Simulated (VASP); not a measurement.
# SOF₂: anharmonic free energy of a molecule in internal coordinates

SOF₂, molecule in box, 4 atoms in the cell. PBE, thermodynamic integration from a harmonic reference in internal coordinates; PAW potentials O, S, F (PBE set).

Temperature (K): 300; Time per coupling point (ps): 150; Force field (from an earlier run): trained on the fly.

## Input

INCAR.step1:
```
PREC     = Normal         # precision mode
ENCUT    = 400            # plane-wave cutoff, eV
ISYM     = 0            
ISMEAR   = 0              # smearing method
SIGMA    = 0.05           # smearing width, eV
LWAVE    = F              # write WAVECAR
LCHARG   = F              # write CHGCAR
ML_LMLFF = T            
ML_MODE  = run          
NWRITE   = 0            
IBRION   = 0              # ionic algorithm
ISIF     = 2              # what is computed and relaxed
TEBEG    = 300          
POTIM    = 0.7            # step
RANDOM_SEED= 943807 0 0   
MDALGO   = 1            
ANDERSEN_PROB= 0.014        
TILAMBDA = 0.019855     
NSW      = 214290         # ionic steps
ML_OUTBLOCK= 10            
```

INCAR.step2, as INCAR.step1 but for:
```
- RANDOM_SEED = 943807 0 0
- TILAMBDA = 0.019855
+ RANDOM_SEED = 63781 0 0
+ TILAMBDA = 0.101667
```

INCAR.step3 to INCAR.step8 change the same tags again: RANDOM_SEED = 602991 0 0, 854044 0 0, 158427 0 0, 649808 0 0, 29584 0 0, 594598 0 0; TILAMBDA = 0.237234, 0.408283, 0.591717, 0.762766, 0.898333, 0.980145.

KPOINTS:
```
k-points
0
Gamma
  1 1 1
```

ICONST:
```
R 1 2 3
R 2 3 3
R 2 4 3
A 3 2 4 3
A 3 2 1 3
A 4 2 1 3
```

POSCAR:
```
SOF2
   1.00000000000000
     8.5000000000000000    0.0000000000000000    0.0000000000000000
     0.0000000000000000    7.5000000000000000    0.0000000000000000
     0.0000000000000000    0.0000000000000000    8.5000000000000000
  O               S               F
     1     1     2
Direct
     0.5480507200901326    0.2880931593752439    0.6178372418480199
     0.3817344260046699    0.3051424041574690    0.6372894462590075
     0.3348894033203696    0.5046959497105569    0.5768448841033833
     0.3516948614048483    0.3547063060587984    0.8213246021087243
```

Commands (each step's output is kept before the next begins):
```
cat potpaw_PBE.64/O/POTCAR potpaw_PBE.64/S/POTCAR potpaw_PBE.64/F/POTCAR > POTCAR
cp ../ML_FF ML_FF
cp ../HESSEMAT HESSEMAT
cp ../POSCAR.min POSCAR
cp INCAR.step1 INCAR
mpirun -np 4 vasp_gam > vasp.out
cp ../POSCAR.min POSCAR
cp INCAR.step2 INCAR
mpirun -np 4 vasp_gam > vasp.out
cp ../POSCAR.min POSCAR
cp INCAR.step3 INCAR
mpirun -np 4 vasp_gam > vasp.out
cp ../POSCAR.min POSCAR
cp INCAR.step4 INCAR
mpirun -np 4 vasp_gam > vasp.out
cp ../POSCAR.min POSCAR
cp INCAR.step5 INCAR
mpirun -np 4 vasp_gam > vasp.out
cp ../POSCAR.min POSCAR
cp INCAR.step6 INCAR
mpirun -np 4 vasp_gam > vasp.out
cp ../POSCAR.min POSCAR
cp INCAR.step7 INCAR
mpirun -np 4 vasp_gam > vasp.out
cp ../POSCAR.min POSCAR
cp INCAR.step8 INCAR
mpirun -np 4 vasp_gam > vasp.out
```

## Result

- Anharmonic free energy (meV a molecule): -1.9
- Standard error (meV a molecule): 1.43

Integrand over the coupling parameter:

| Lambda | Weight | Integrand (meV/atom) | Standard error |
|---|---|---|---|
| 0.0199 | 0.0506 | 2.83 | 0.30 |
| 0.1017 | 0.1112 | 2.60 | 0.73 |
| 0.2372 | 0.1569 | 1.23 | 0.91 |
| 0.4083 | 0.1813 | 0.76 | 1.04 |
| 0.5917 | 0.1813 | -1.31 | 1.06 |
| 0.7628 | 0.1569 | -2.81 | 0.47 |
| 0.8983 | 0.1112 | -2.56 | 1.15 |
| 0.9801 | 0.0506 | -5.65 | 1.48 |

ICONST:
```
R 1 2 3
R 2 3 3
R 2 4 3
A 3 2 4 3
A 3 2 1 3
A 4 2 1 3
```

REPORT:
```
TILAMBDA =  0.98014500
                MDALGO =   1
         ANDERSEN_PROB =  0.01400000
               SCALING =       0
                 CNEXP =     9.000   14.000
           RANDOM_SEED =            594598                0                0

   original number of atomic DOF:          9
   number of independent constraints:      0
   number of active DOF:                   9

  Atomic velocities initialized by STEP_tb

========================================
         MD step No.      10
========================================

  >Thermodynamic Integration
              E(lambda=0)       E(lambda=1)         E(1)-E(0)
   e_ti>   -0.18853932E+02   -0.18855183E+02   -0.12508667E-02

  >Harmonic_coord
   hc> R          1.42432         1.42906
   hc> R          1.67138         1.63171
   hc> R          1.64311         1.62801
   hc> A          1.62625         1.62567
   hc> A          1.85886         1.86194
   hc> A          1.86063         1.86164

  >Energies
                    E_tot             E_pot             E_kin               EPS                ES
   e_b>   -0.18757477E+02   -0.18855183E+02    0.97705936E-01    0.00000000E+00    0.00000000E+00

  >Temperature
[... 12 lines left out ...]

  >Thermodynamic Integration
              E(lambda=0)       E(lambda=1)         E(1)-E(0)
   e_ti>   -0.18783371E+02   -0.18828240E+02   -0.44868808E-01

  >Harmonic_coord
   hc> R          1.46052         1.42906
   hc> R          1.57886         1.63171
   hc> R          1.60037         1.62801
   hc> A          1.59624         1.62567
   hc> A          1.92251         1.86194
   hc> A          1.81513         1.86164

  >Energies
                    E_tot             E_pot             E_kin               EPS                ES
   e_b>   -0.18750231E+02   -0.18828240E+02    0.78008248E-01    0.00000000E+00    0.00000000E+00

  >Temperature
               T_sim     T_inst
   tmprt>    300.000    201.165

  >Thermostat, num. of collisions:                0

           RANDOM_SEED =            594598           285880                7
```

REPORT.step1:
```
TILAMBDA =  0.01985500
                MDALGO =   1
         ANDERSEN_PROB =  0.01400000
               SCALING =       0
                 CNEXP =     9.000   14.000
           RANDOM_SEED =            943807                0                0

   original number of atomic DOF:          9
   number of independent constraints:      0
   number of active DOF:                   9

  Atomic velocities initialized by STEP_tb

========================================
         MD step No.      10
========================================

  >Thermodynamic Integration
              E(lambda=0)       E(lambda=1)         E(1)-E(0)
   e_ti>   -0.18851688E+02   -0.18850632E+02    0.10551650E-02

  >Harmonic_coord
   hc> R          1.40571         1.42906
   hc> R          1.61599         1.63171
   hc> R          1.64191         1.62801
   hc> A          1.61706         1.62567
   hc> A          1.85265         1.86194
   hc> A          1.86065         1.86164

  >Energies
                    E_tot             E_pot             E_kin               EPS                ES
   e_b>   -0.18749318E+02   -0.18850632E+02    0.10131479E+00    0.00000000E+00    0.00000000E+00

  >Temperature
[... 12 lines left out ...]

  >Thermodynamic Integration
              E(lambda=0)       E(lambda=1)         E(1)-E(0)
   e_ti>   -0.18797647E+02   -0.18775392E+02    0.22254855E-01

  >Harmonic_coord
   hc> R          1.41970         1.42906
   hc> R          1.56660         1.63171
   hc> R          1.68165         1.62801
   hc> A          1.61980         1.62567
   hc> A          1.91176         1.86194
   hc> A          1.84988         1.86164

  >Energies
                    E_tot             E_pot             E_kin               EPS                ES
   e_b>   -0.18582480E+02   -0.18775392E+02    0.19291264E+00    0.00000000E+00    0.00000000E+00

  >Temperature
               T_sim     T_inst
   tmprt>    300.000    497.477

  >Thermostat, num. of collisions:                0

           RANDOM_SEED =            943807           285881                7
```

REPORT.step2:
```
TILAMBDA =  0.10166700
                MDALGO =   1
         ANDERSEN_PROB =  0.01400000
               SCALING =       0
                 CNEXP =     9.000   14.000
           RANDOM_SEED =             63781                0                0

   original number of atomic DOF:          9
   number of independent constraints:      0
   number of active DOF:                   9

  Atomic velocities initialized by STEP_tb

========================================
         MD step No.      10
========================================

  >Thermodynamic Integration
              E(lambda=0)       E(lambda=1)         E(1)-E(0)
   e_ti>   -0.18848597E+02   -0.18850194E+02   -0.15974628E-02

  >Harmonic_coord
   hc> R          1.44671         1.42906
   hc> R          1.64219         1.63171
   hc> R          1.64475         1.62801
   hc> A          1.66714         1.62567
   hc> A          1.85685         1.86194
   hc> A          1.88009         1.86164

  >Energies
                    E_tot             E_pot             E_kin               EPS                ES
   e_b>   -0.18766378E+02   -0.18850194E+02    0.83816265E-01    0.00000000E+00    0.00000000E+00

  >Temperature
[... 12 lines left out ...]

  >Thermodynamic Integration
              E(lambda=0)       E(lambda=1)         E(1)-E(0)
   e_ti>   -0.18834028E+02   -0.18809073E+02    0.24954797E-01

  >Harmonic_coord
   hc> R          1.42711         1.42906
   hc> R          1.66715         1.63171
   hc> R          1.62100         1.62801
   hc> A          1.61947         1.62567
   hc> A          1.78231         1.86194
   hc> A          1.88911         1.86164

  >Energies
                    E_tot             E_pot             E_kin               EPS                ES
   e_b>   -0.18752167E+02   -0.18809073E+02    0.56906348E-01    0.00000000E+00    0.00000000E+00

  >Temperature
               T_sim     T_inst
   tmprt>    300.000    146.748

  >Thermostat, num. of collisions:                0

           RANDOM_SEED =             63781           285880                7
```

REPORT.step3:
```
TILAMBDA =  0.23723400
                MDALGO =   1
         ANDERSEN_PROB =  0.01400000
               SCALING =       0
                 CNEXP =     9.000   14.000
           RANDOM_SEED =            602991                0                0

   original number of atomic DOF:          9
   number of independent constraints:      0
   number of active DOF:                   9

  Atomic velocities initialized by STEP_tb

========================================
         MD step No.      10
========================================

  >Thermodynamic Integration
              E(lambda=0)       E(lambda=1)         E(1)-E(0)
   e_ti>   -0.18823865E+02   -0.18826808E+02   -0.29426569E-02

  >Harmonic_coord
   hc> R          1.41381         1.42906
   hc> R          1.63948         1.63171
   hc> R          1.67974         1.62801
   hc> A          1.58924         1.62567
   hc> A          1.86589         1.86194
   hc> A          1.82248         1.86164

  >Energies
                    E_tot             E_pot             E_kin               EPS                ES
   e_b>   -0.18759601E+02   -0.18826808E+02    0.67207071E-01    0.00000000E+00    0.00000000E+00

  >Temperature
[... 12 lines left out ...]

  >Thermodynamic Integration
              E(lambda=0)       E(lambda=1)         E(1)-E(0)
   e_ti>   -0.18797036E+02   -0.18778116E+02    0.18919235E-01

  >Harmonic_coord
   hc> R          1.41560         1.42906
   hc> R          1.61811         1.63171
   hc> R          1.69183         1.62801
   hc> A          1.55523         1.62567
   hc> A          1.86806         1.86194
   hc> A          1.82696         1.86164

  >Energies
                    E_tot             E_pot             E_kin               EPS                ES
   e_b>   -0.18675562E+02   -0.18778116E+02    0.10255462E+00    0.00000000E+00    0.00000000E+00

  >Temperature
               T_sim     T_inst
   tmprt>    300.000    264.464

  >Thermostat, num. of collisions:                0

           RANDOM_SEED =            602991           285880                7
```

REPORT.step4:
```
TILAMBDA =  0.40828300
                MDALGO =   1
         ANDERSEN_PROB =  0.01400000
               SCALING =       0
                 CNEXP =     9.000   14.000
           RANDOM_SEED =            854044                0                0

   original number of atomic DOF:          9
   number of independent constraints:      0
   number of active DOF:                   9

  Atomic velocities initialized by STEP_tb

========================================
         MD step No.      10
========================================

  >Thermodynamic Integration
              E(lambda=0)       E(lambda=1)         E(1)-E(0)
   e_ti>   -0.18861082E+02   -0.18861632E+02   -0.54954525E-03

  >Harmonic_coord
   hc> R          1.43042         1.42906
   hc> R          1.65840         1.63171
   hc> R          1.62960         1.62801
   hc> A          1.64433         1.62567
   hc> A          1.86549         1.86194
   hc> A          1.88617         1.86164

  >Energies
                    E_tot             E_pot             E_kin               EPS                ES
   e_b>   -0.18765179E+02   -0.18861632E+02    0.96452738E-01    0.00000000E+00    0.00000000E+00

  >Temperature
[... 12 lines left out ...]

  >Thermodynamic Integration
              E(lambda=0)       E(lambda=1)         E(1)-E(0)
   e_ti>   -0.18722570E+02   -0.18686849E+02    0.35720918E-01

  >Harmonic_coord
   hc> R          1.37451         1.42906
   hc> R          1.61799         1.63171
   hc> R          1.66354         1.62801
   hc> A          1.61214         1.62567
   hc> A          1.76635         1.86194
   hc> A          1.90433         1.86164

  >Energies
                    E_tot             E_pot             E_kin               EPS                ES
   e_b>   -0.18588570E+02   -0.18686849E+02    0.98278418E-01    0.00000000E+00    0.00000000E+00

  >Temperature
               T_sim     T_inst
   tmprt>    300.000    253.437

  >Thermostat, num. of collisions:                0

           RANDOM_SEED =            854044           285880                7
```

REPORT.step5:
```
TILAMBDA =  0.59171700
                MDALGO =   1
         ANDERSEN_PROB =  0.01400000
               SCALING =       0
                 CNEXP =     9.000   14.000
           RANDOM_SEED =            158427                0                0

   original number of atomic DOF:          9
   number of independent constraints:      0
   number of active DOF:                   9

  Atomic velocities initialized by STEP_tb

========================================
         MD step No.      10
========================================

  >Thermodynamic Integration
              E(lambda=0)       E(lambda=1)         E(1)-E(0)
   e_ti>   -0.18840327E+02   -0.18839778E+02    0.54893771E-03

  >Harmonic_coord
   hc> R          1.44204         1.42906
   hc> R          1.59407         1.63171
   hc> R          1.65945         1.62801
   hc> A          1.65629         1.62567
   hc> A          1.88303         1.86194
   hc> A          1.84064         1.86164

  >Energies
                    E_tot             E_pot             E_kin               EPS                ES
   e_b>   -0.18746816E+02   -0.18839778E+02    0.92961779E-01    0.00000000E+00    0.00000000E+00

  >Temperature
[... 12 lines left out ...]

  >Thermodynamic Integration
              E(lambda=0)       E(lambda=1)         E(1)-E(0)
   e_ti>   -0.18795821E+02   -0.18762389E+02    0.33431708E-01

  >Harmonic_coord
   hc> R          1.43844         1.42906
   hc> R          1.58515         1.63171
   hc> R          1.58224         1.62801
   hc> A          1.61144         1.62567
   hc> A          1.81679         1.86194
   hc> A          1.80791         1.86164

  >Energies
                    E_tot             E_pot             E_kin               EPS                ES
   e_b>   -0.18675667E+02   -0.18762389E+02    0.86721584E-01    0.00000000E+00    0.00000000E+00

  >Temperature
               T_sim     T_inst
   tmprt>    300.000    223.635

  >Thermostat, num. of collisions:                0

           RANDOM_SEED =            158427           285880                7
```

REPORT.step6:
```
TILAMBDA =  0.76276600
                MDALGO =   1
         ANDERSEN_PROB =  0.01400000
               SCALING =       0
                 CNEXP =     9.000   14.000
           RANDOM_SEED =            649808                0                0

   original number of atomic DOF:          9
   number of independent constraints:      0
   number of active DOF:                   9

  Atomic velocities initialized by STEP_tb

========================================
         MD step No.      10
========================================

  >Thermodynamic Integration
              E(lambda=0)       E(lambda=1)         E(1)-E(0)
   e_ti>   -0.18844135E+02   -0.18845642E+02   -0.15067391E-02

  >Harmonic_coord
   hc> R          1.41854         1.42906
   hc> R          1.62944         1.63171
   hc> R          1.67071         1.62801
   hc> A          1.58729         1.62567
   hc> A          1.89688         1.86194
   hc> A          1.87117         1.86164

  >Energies
                    E_tot             E_pot             E_kin               EPS                ES
   e_b>   -0.18757781E+02   -0.18845642E+02    0.87860232E-01    0.00000000E+00    0.00000000E+00

  >Temperature
[... 12 lines left out ...]

  >Thermodynamic Integration
              E(lambda=0)       E(lambda=1)         E(1)-E(0)
   e_ti>   -0.18783621E+02   -0.18762935E+02    0.20685869E-01

  >Harmonic_coord
   hc> R          1.40179         1.42906
   hc> R          1.63629         1.63171
   hc> R          1.60966         1.62801
   hc> A          1.67006         1.62567
   hc> A          1.91980         1.86194
   hc> A          1.75091         1.86164

  >Energies
                    E_tot             E_pot             E_kin               EPS                ES
   e_b>   -0.18731361E+02   -0.18762935E+02    0.31574073E-01    0.00000000E+00    0.00000000E+00

  >Temperature
               T_sim     T_inst
   tmprt>    300.000     81.422

  >Thermostat, num. of collisions:                0

           RANDOM_SEED =            649808           285880                7
```

REPORT.step7:
```
TILAMBDA =  0.89833300
                MDALGO =   1
         ANDERSEN_PROB =  0.01400000
               SCALING =       0
                 CNEXP =     9.000   14.000
           RANDOM_SEED =             29584                0                0

   original number of atomic DOF:          9
   number of independent constraints:      0
   number of active DOF:                   9

  Atomic velocities initialized by STEP_tb

========================================
         MD step No.      10
========================================

  >Thermodynamic Integration
              E(lambda=0)       E(lambda=1)         E(1)-E(0)
   e_ti>   -0.18842319E+02   -0.18839740E+02    0.25788765E-02

  >Harmonic_coord
   hc> R          1.41533         1.42906
   hc> R          1.61112         1.63171
   hc> R          1.59703         1.62801
   hc> A          1.59430         1.62567
   hc> A          1.86223         1.86194
   hc> A          1.83661         1.86164

  >Energies
                    E_tot             E_pot             E_kin               EPS                ES
   e_b>   -0.18757173E+02   -0.18839740E+02    0.82567371E-01    0.00000000E+00    0.00000000E+00

  >Temperature
[... 12 lines left out ...]

  >Thermodynamic Integration
              E(lambda=0)       E(lambda=1)         E(1)-E(0)
   e_ti>   -0.18852598E+02   -0.18834921E+02    0.17677218E-01

  >Harmonic_coord
   hc> R          1.41795         1.42906
   hc> R          1.60815         1.63171
   hc> R          1.61507         1.62801
   hc> A          1.61261         1.62567
   hc> A          1.90041         1.86194
   hc> A          1.87954         1.86164

  >Energies
                    E_tot             E_pot             E_kin               EPS                ES
   e_b>   -0.18637881E+02   -0.18834921E+02    0.19704036E+00    0.00000000E+00    0.00000000E+00

  >Temperature
               T_sim     T_inst
   tmprt>    300.000    508.121

  >Thermostat, num. of collisions:                0

           RANDOM_SEED =             29584           285881                7
```

Limits: ML_FF is the force field of an earlier training run on this subject; POSCAR.min is its relaxed minimum; HESSEMAT holds the Hessian at that minimum; forces come from a force field fitted to DFT on this subject alone; the box is small, so the result also holds how the molecule's energy changes with its orientation towards its periodic images, which isn't anharmonicity.

VASP 6.6.1 took 664 s on 4 cores (Intel Xeon Platinum 8488C (Sapphire Rapids)), a shared host.
